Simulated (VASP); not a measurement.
VASP runs on Lu (hcp) share one base input (PBE GGA, plane waves, VASP's PBE PAW potentials (set 64)) and change the settings named in each case.

INCAR:
```
SYSTEM = Lu
PREC = Accurate
ENCUT = 400
EDIFF = 1E-6
NELM = 100
ALGO = Normal
LREAL = .FALSE.
LASPH = .TRUE.
ISMEAR = 1
SIGMA = 0.1
GGA = PE
LMAXMIX = 6
LWAVE = .FALSE.
LCHARG = .FALSE.
ISIF = 2
```

File KPOINTS:
```
Regular mesh
0
G
11 11 6
```

### POSCAR
```
Lu
1.0
  1.7526270000  -2.9677810000   0.0000000000
  1.7526270000   2.9677810000   0.0000000000
  0.0000000000   0.0000000000   5.6443610000
Lu
2
Direct
  0.3333330000   0.6666670000   0.2500000000
  0.6857080000   0.3523740000   0.7500000000
```

POTCAR, in this order: Lu_3 (PBE.64 set). Program: vasp_std.

```json
[
 {"change": "base run", "pressure (GPa)": "0.16", "electronic steps": "11"},
 {"change": "AMIX = 0.6, BMIX = 3.0, IMIX = 4", "pressure (GPa)": "0.15", "electronic steps": "12"},
 {"change": "AMIX = 0.6, BMIX = 1.0, IMIX = 1", "pressure (GPa)": "0.16", "electronic steps": "13"},
 {"change": "AMIX = 1.0, BMIX = 1.0, IMIX = 1", "pressure (GPa)": "0.15", "electronic steps": "10"},
 {"change": "AMIX = 0.1, BMIX = 1.0, IMIX = 4", "pressure (GPa)": "0.13", "electronic steps": "13"},
 {"change": "AMIX = 0.2, BMIX = 3.0, IMIX = 4", "pressure (GPa)": "0.16", "electronic steps": "14"}
]
```

The crystal is Lu in a distorted hcp structure: the cell is strained away from hexagonal symmetry and was not relaxed, and atoms are displaced from their ideal sites. Mixing settings change only the path to self-consistency, so the small differences in pressure are leftover convergence scatter, not a physical effect.
